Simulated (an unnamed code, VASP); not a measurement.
# Mo2SNO (Mo2NOS MXene bilayer, like faces together): VASP beside the unnamed code, part 2 of 2

Aim: how closely do two programs agree when they are given the same cell, functional and k mesh? The cell is taken from a series of runs on this material, whose earlier steps may have relaxed, scaled, displaced or heated it; both programs get it as it stands.

VASP 6.6.1 and the unnamed code.

So far: Set-up; VASP: single point, PBEsol with D3(BJ).

**3. The unnamed code: single point, PBEsol with D3(BJ)**

Level of this step: the unnamed code beside VASP: Kohn-Sham DFT, plane waves, PBEsol with D3(BJ) (unnamed code).

The unnamed code runs on its default PAW (the set named soft_2) files.

The same cell, functional, mesh and smearing now go to the unnamed code, which takes its cutoff from its data sets.

Input file input.yaml:

```yaml
crystal:
  lattice:
    - [2.9117448326, 0.0, 0.0]
    - [-1.4558724163, 2.5216449944, 0.0]
    - [0.0, 0.0, 31.3947519946]
  atoms:
    - { symbol: S, position: [0.3333333333, 0.6666666667, 0.2866721165] }
    - { symbol: Mo, position: [0.6666666667, 0.3333333333, 0.3392918097] }
    - { symbol: "N", position: [0.0, 0.0, 0.3850457218] }
    - { symbol: Mo, position: [0.3333333333, 0.6666666667, 0.426800303] }
    - { symbol: O, position: [0.6666666667, 0.3333333333, 0.4633358769] }
    - { symbol: S, position: [0.6666666667, 0.3333333333, 0.7133278835] }
    - { symbol: Mo, position: [0.0, 0.0, 0.6607107878] }
    - { symbol: "N", position: [0.3333333333, 0.6666666667, 0.6149582932] }
    - { symbol: Mo, position: [0.6666666667, 0.3333333333, 0.5732090844] }
    - { symbol: O, position: [0.0, 0.0, 0.5367119988] }
kpoints:
  mp_grid: { grid: [18, 18, 1] }
  band_path:
    path: [[0, 0, 0], [0.5, 0, 0], [0.33333333, 0.33333333, 0], [0, 0, 0]]
    npoints: 16
hamiltonian:
  xc: pbesol
  dispersion: d3bj
scf:
  occupations: { method: fermi_dirac, width: 0.02585 }
  convergence: { dr2_threshold: 1.0e-10 }
efield:
  axis: 3
  dipole_correction: true
  ramp_position: 0.97
  ramp_width: 0.06
  amplitude: 0
output:
  dos: { projected: true, e_range: [-6, 5] }
  bader: true
  write_potential: true
  write_density: true
  volumetric_format: npy
  elf: true
```

Run with:

```console
$ dft run input.yaml --threads 4 --pin off --max-ram 12288MiB --backend cpu --events-out ev --progress --plain --runs-dir out
```

Numbers of over 12 decimals in the logs are rounded to 6 here.

What it wrote:

```text
Engine: dft, x86_64-unknown-linux-gnu
Pseudopotentials: kind: paw
Pseudopotential: S, paw, valence charge 6, recommended cutoff 420 eV (normal), S.paw
Pseudopotential: Mo, paw, valence charge 14, recommended cutoff 420 eV (normal), Mo.paw
Pseudopotential: N, paw, valence charge 5, recommended cutoff 420 eV (normal), N.paw
Pseudopotential: O, paw, valence charge 6, recommended cutoff 420 eV (normal), O.paw
Functional definition: PBEsol
  exchange = pbesol_x
  correlation = pbesol_c
Crystal: 10 atoms, lattice volume = 230.512 Å³
Basis set: ecut = 420 eV, 4461 PW (Γ)
Bands: 55, of which v1, the nominal top of the filled ones, is band 45 counted from 1 (44 counted from 0)
Symmetry: 6 space group operations
Space group: P3m1 (ITA 156), of the structure as read, at distance tolerance 6.1e-5 Å
k-points: 37 of 324 (time reversal used)
Non-local potential: S, projectors of the file, l = 0: 2, l = 1: 2, l = 2: 2
Non-local potential: Mo, projectors of the file, l = 0: 3, l = 1: 2, l = 2: 2, l = 3: 1
Non-local potential: N, projectors of the file, l = 0: 2, l = 1: 2, l = 2: 1
Non-local potential: O, projectors of the file, l = 0: 2, l = 1: 2, l = 2: 1
PAW form: soft (Blöchl's): semilocal exchange-correlation on the pseudo side does not see the compensation charge
PAW frozen core: S, regenerated for the run's functional, and the local potential with it (the file was generated under x = pbe(κ = 0.804, μ = 0.219515), c = pbe(β = 0.066725))
PAW frozen core: Mo, regenerated for the run's functional, and the local potential with it (the file was generated under x = pbe(κ = 0.804, μ = 0.219515), c = pbe(β = 0.066725))
PAW frozen core: N, regenerated for the run's functional, and the local potential with it (the file was generated under x = pbe(κ = 0.804, μ = 0.219515), c = pbe(β = 0.066725))
PAW frozen core: O, regenerated for the run's functional, and the local potential with it (the file was generated under x = pbe(κ = 0.804, μ = 0.219515), c = pbe(β = 0.066725))
PAW one-centre angular grid: S, 110 points (default); XC on 64 Gauss nodes
PAW one-centre angular grid: Mo, 590 points (default); XC on 64 Gauss nodes
PAW one-centre angular grid: N, 110 points (default); XC on 64 Gauss nodes
PAW one-centre angular grid: O, 110 points (default); XC on 64 Gauss nodes
Initial density: superposition of atomic densities (neutral atoms: chi_scale 0, normalization atom), corrected by the library's trained network
Initial wavefunctions: pseudopotential atomic-orbital guess
Functional: x = pbesol(κ = 0.804, μ = 0.123457), c = pbesol(β = 0.046)
SCF iter   1: F=—  HF=-23244.166205 eV  |F-HF|=—  |Δ(HF+E_count)|=         —  Δρ=9.39e-3  dr2=5.24e-1  ethr=1.77e-3  p=-0.001 e·Å  D=-6.77e-4 V/Å  ΔV_dip=0.02 eV  dr2_dipole=6.89e-2  V_vac-E_F(+/−)=5.50/5.48 eV  ⟨swp⟩=9.4  Hψ=11095  notcnv=0  defer=2
efield: sawtooth ramp at fractional position 0.9700 (set: `efield.ramp_position`, or a place that a band, a saddle search or an elastic batch's reference lends), width 0.0600; the density the first Hamiltonian is built on has a dipole p = -0.001 e·Å; the dipole correction subtracts the counter field D = -6.77e-4 V/Å, which shifts the + side's vacuum level by +0.02 eV against the − side's; the planar-averaged density in the ramp window peaks in size at 1.6e-5 e/Å³
preconditioner: auto → LDOS  [metal: Δε(μ)=0.013 eV  Ē_g=8.592 eV  σ=0.026 eV  W_gap=0.12  n_scr=22 (ndim 8)  ℏωp=18.6 eV  f_vac=0.475  D(μ)=6.51/eV (n_scr^D=22)  β→1.0]
SCF iter   2: F=—  HF=-23244.134752 eV  |F-HF|=—  |Δ(HF+E_count)|=   3.15e-2  Δρ=4.35e-3  dr2=5.86e-2  ethr=5.82e-4  p=0.003 e·Å  D=2.07e-3 V/Å  ΔV_dip=-0.06 eV  dr2_dipole=2.08e-3  V_vac-E_F(+/−)=4.84/4.90 eV  ⟨swp⟩=2.0  Hψ=3531  notcnv=0  defer=72
SCF iter   3: F=—  HF=-23244.124409 eV  |F-HF|=—  |Δ(HF+E_count)|=   1.03e-2  Δρ=1.34e-3  dr2=1.17e-2  ethr=6.51e-5  p=-0.001 e·Å  D=-5.57e-4 V/Å  ΔV_dip=0.02 eV  dr2_dipole=9.71e-5  V_vac-E_F(+/−)=5.13/5.11 eV  ⟨swp⟩=3.5  Hψ=4029  notcnv=0  defer=76
SCF iter   4: F=—  HF=-23244.122122 eV  |F-HF|=—  |Δ(HF+E_count)|=   2.29e-3  Δρ=3.18e-4  dr2=4.10e-4  ethr=1.30e-5  p=0.000 e·Å  D=1.58e-4 V/Å  ΔV_dip=-0.00 eV  dr2_dipole=1.94e-6  V_vac-E_F(+/−)=5.04/5.04 eV  ⟨swp⟩=2.6  Hψ=3399  notcnv=0  defer=72
SCF iter   5: F=—  HF=-23244.122106 eV  |F-HF|=—  |Δ(HF+E_count)|=   1.59e-5  Δρ=1.14e-4  dr2=4.63e-5  ethr=4.55e-7  p=-0.000 e·Å  D=-2.08e-5 V/Å  ΔV_dip=0.00 eV  dr2_dipole=4.55e-7  V_vac-E_F(+/−)=5.04/5.04 eV  ⟨swp⟩=2.8  Hψ=4024  notcnv=0  defer=72
SCF iter   6: F=—  HF=-23244.122109 eV  |F-HF|=—  |Δ(HF+E_count)|=   2.71e-6  Δρ=3.08e-5  dr2=5.67e-6  ethr=5.15e-8  p=0.000 e·Å  D=4.62e-5 V/Å  ΔV_dip=-0.00 eV  dr2_dipole=3.65e-7  V_vac-E_F(+/−)=5.04/5.04 eV  ⟨swp⟩=2.2  Hψ=3156  notcnv=0  defer=72
SCF iter   7: F=—  HF=-23244.122395 eV  |F-HF|=—  |Δ(HF+E_count)|=   2.86e-4  Δρ=7.11e-6  dr2=2.01e-7  ethr=6.30e-9  p=0.000 e·Å  D=1.03e-5 V/Å  ΔV_dip=-0.00 eV  dr2_dipole=3.30e-9  V_vac-E_F(+/−)=5.04/5.04 eV  ⟨swp⟩=2.0  Hψ=2989  notcnv=0  defer=72
SCF iter   8: F=—  HF=-23244.122395 eV  |F-HF|=—  |Δ(HF+E_count)|=   1.13e-7  Δρ=2.32e-6  dr2=2.82e-8  ethr=2.24e-10  p=0.000 e·Å  D=2.46e-5 V/Å  ΔV_dip=-0.00 eV  dr2_dipole=3.78e-9  V_vac-E_F(+/−)=5.04/5.04 eV  ⟨swp⟩=3.2  Hψ=4299  notcnv=0  defer=72
SCF iter   9: F=—  HF=-23244.122395 eV  |F-HF|=—  |Δ(HF+E_count)|=   1.98e-8  Δρ=8.71e-7  dr2=4.36e-9  ethr=3.13e-11  p=0.000 e·Å  D=1.71e-5 V/Å  ΔV_dip=-0.00 eV  dr2_dipole=2.83e-11  V_vac-E_F(+/−)=5.04/5.04 eV  ⟨swp⟩=2.2  Hψ=2913  notcnv=0  defer=72
SCF iter  10: F=—  HF=-23244.122395 eV  |F-HF|=—  |Δ(HF+E_count)|=   4.12e-9  Δρ=2.65e-7  dr2=4.69e-10  ethr=4.85e-12  p=0.000 e·Å  D=1.82e-5 V/Å  ΔV_dip=-0.00 eV  dr2_dipole=3.51e-11  V_vac-E_F(+/−)=5.04/5.04 eV  ⟨swp⟩=2.4  Hψ=2813  notcnv=0  defer=72
SCF iter  11: F=-23244.122395 eV  HF=-23244.122395 eV  |F-HF|=1.93e-10  |Δ(HF+E_count)|=  2.22e-10  Δρ=6.54e-8  dr2=2.73e-11  ethr=1.00e-12  p=0.000 e·Å  D=1.80e-5 V/Å  ΔV_dip=-0.00 eV  dr2_dipole=3.21e-12  V_vac-E_F(+/−)=5.04/5.04 eV  ⟨swp⟩=10.7  Hψ=6297  notcnv=0
SCF 1 converged in 11 iterations: F = -23244.122395 eV  dr2 = 2.73e-11
  greatest PAW one-centre occupation: 0.999 electrons in one spin orbital (limit 2), on the Mo atom at site 8 (counted from 0), in its partial waves of l = 0
NSCF: frozen V_eff on 49 k-points
efield: sawtooth ramp at fractional position 0.9700 (kept from the solve that this one continues, or follows in the run), width 0.0600; the density the first Hamiltonian is built on has a dipole p = 0.000 e·Å; the dipole correction subtracts the counter field D = 1.80e-5 V/Å, which shifts the + side's vacuum level by -0.00 eV against the − side's; the planar-averaged density in the ramp window peaks in size at 5.3e-7 e/Å³
WARN: The output density's exchange-correlation potential varies sharply where the density is thin. Do not read a vacuum level from v_tot or v_xc, or from such a field of the output density. On a cell that repeats whose density bears no net charge and no dipole along the vacuum's axis use v_es (v_loc + v_h of the components); under efield.dipole_correction with no amplitude use v_es + v_field, which holds any externa [...]
SCF converged after 11 iterations
Free energy (F): -23244.122395 eV
Harris-Foulkes:  -23244.122395 eV  (|F-HF|=1.93e-10)
Internal energy: -23244.107964 eV  (E = F + TS)
E sigma→0 (E₀):  -23244.115179 eV
Entropy (-TS):   -0.014431 eV (-1.443 meV/atom)
Fermi energy:    5.776834 eV
Dipole field:    D = 0.000016 V/Å  (p = 0.000020 e·Å, saw-weighted, corrected)
Work function:   Φ+ = 5.0383 eV   Φ− = 5.0388 eV
Levels:          The Fermi level and band energies are counted from a zero that moves with the ramp; work functions are not
--- Per-component energies (eV) ---
  E_band       = -1241.785272
  E_kinetic    = 2600.644966
  E_local      = -157767.290822  (includes V_loc(G=0)·N_el)
  E_nonlocal   = 823.011697
  E_hartree    = 77616.368084
  E_xc         = -1190.523561
  E_vxc        = -1432.925485  (∫ρ·V_xc dr)
  E_paw        = -14291.700787  (= ΣΔE_a)
  E_vpaw       = -697.968365  (= ΣTr[D̂ρ^β])
  E_aug_tail   = 0.005254  (compensation charges beyond the density's cutoff)
  E_efield     = 0.000000  (sawtooth field / dipole correction)
  E_vefield    = -0.000000  (∫n·V_field dr)
  E_ewald      = 68967.354147
  E_disp       = -3.064811  (pairwise vdW)
  E_core_change = 1.087869  (= ΣΔE_core)
  E_smearing   = -0.014431  (= −TS)
  E_closure    = -0.000000  (closes the sum)
  Σ components = -23244.122395   (vs F -23244.122395, Δ=0.00e0)
--- Band table (eV; the first three rows and the last of 37) ---
  k-point 0: bands = [... 41 lower, 4.2172, 4.9248, 4.9248, 4.9279, 4.9279, 5.6340, 5.6340, 5.6420, ... 6 higher]
  k-point 1: bands = [... 41 lower, 4.1454, 5.0747, 5.0862, 5.1490, 5.1692, 5.5871, 5.5979, 5.6373, ... 6 higher]
  k-point 2: bands = [... 41 lower, 4.0645, 5.0951, 5.1627, 5.3451, 5.3683, 5.5821, 5.6383, 5.8563, ... 6 higher]
  k-point 36: bands = [... 41 lower, 5.2991, 5.9479, 5.9480, 6.3097, 6.3203, 6.5231, 6.5367, 6.6351, ... 6 higher]
--- Bader charges: 10 sites ---
  site symbol  charge [e]  shift [e]
     0      S     -0.5560     0.0013
     1     Mo      1.2392     0.0016
     2      N     -1.4892     0.0002
     3     Mo      1.8131     0.0012
     4      O     -1.0088     0.0011
     5      S     -0.5561     0.0013
     6     Mo      1.2392     0.0016
     7      N     -1.4892     0.0002
     8     Mo      1.8155     0.0012
     9      O     -1.0077     0.0011
  estimated error of the sums over rays = 5.2e-4 e
```

The job ended after 30 s (4 threads of Intel Xeon Platinum 8488C (Sapphire Rapids), shared host; peak memory 0.98 GiB).

Reading the cycles: dr2 is the Hartree energy of the density residual (eV), the measure of convergence; HF is the Harris–Foulkes estimate of the energy, which meets the free energy F at convergence.

**4. Differences**

Known differences besides the potentials themselves: the cutoff is 420 eV in the unnamed code and 520 eV in VASP; the unnamed code makes its cores anew for this functional, VASP keeps those of its PBE data sets. Total energies have different zeros and are not compared.

The two programs side by side:

| quantity | unnamed code | VASP | difference |
| --- | --- | --- | --- |
| work function, lower of the two faces (eV) | 5.04 | 5.01 | +0.03 |
| work function, higher of the two faces (eV) | 5.04 | 5.01 | +0.03 |

Where the cell holds vacuum, a pressure given here is an average over it and none of the material.

**5. Summary of results**

```yaml
difference_in_work_function_lower_of_the_two_faces_single_point_pbesol_with_d3_bj: 0.029 eV
```

**Reading.** The difference in work function, lower of the two faces is 0.029 eV (single point, PBEsol with D3(BJ)). Such differences can come from data sets, numerical settings and the points named under the comparisons, not from the functional's error against experiment.

[Lines on the potential files, build, host, timing and source positions are cut from VASP's logs without a mark.]

[Logs are printed without paths, hosts, clocks, repeated set-up lines and the standing remarks that a program may print on its own settings, such as how far it seeks lower states.]

[Hosts, paths, dates, database ids (printed as entryN), source tags and the programs' standing remarks are cut or masked in the printed files.]

[VASP runs that did not converge can be left out without a line of their own.]
